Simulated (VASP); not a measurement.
Given:

```
CELL_PARAMETERS angstrom
      5.70744     0.00000     0.00000
      0.00000     5.70744     0.00000
      0.00000     0.00000    20.00445
ATOMIC_POSITIONS crystal
  Al 0.24439 0.24439 0.34375
  Al 0.75561 0.24439 0.34375
  Al 0.24439 0.75561 0.34375
  Al 0.75561 0.75561 0.34375
  Al 0.00000 0.00000 0.45045
  Al 0.50000 0.00000 0.44853
  Al 0.00000 0.50000 0.44853
  Al 0.50000 0.50000 0.44296
  Al 0.25728 0.25728 0.55308
  Al 0.74272 0.25728 0.55308
  Al 0.25728 0.74272 0.55308
  Al 0.74272 0.74272 0.55308
  Al 0.00000 0.00000 0.63608
  Al 0.50000 0.00000 0.67331
  Al 0.00000 0.50000 0.67331
  Al 0.50000 0.50000 0.66000
  S  0.00000 0.00000 0.74341
```

These are PBE GGA, VASP's PBE PAW potentials (set 64) (plane waves; VASP) values and carry that method's errors. Settings: PREC = Normal, 400 eV cut-off, 5×5×1 Γ-centred mesh, first-order Methfessel-Paxton smearing of 0.10 eV, potentials Al S.

Question: What does the run give for the energy per atom (σ→0), band gap (on the k-mesh) with the smallest direct gap where there is one?

Answer: 
```
Property                                                     Value
------------------------  ----------------------------------------
band gap (on the k-mesh)  none (metal, semimetal or under 0.01 eV)
energy per atom (σ→0)                               -3.581 eV/atom
```

The absolute energy has meaning only against runs of the same code, potentials and settings.

The cell is a thin slab with vacuum, built from Al (fcc): (100) face, S adsorbed.
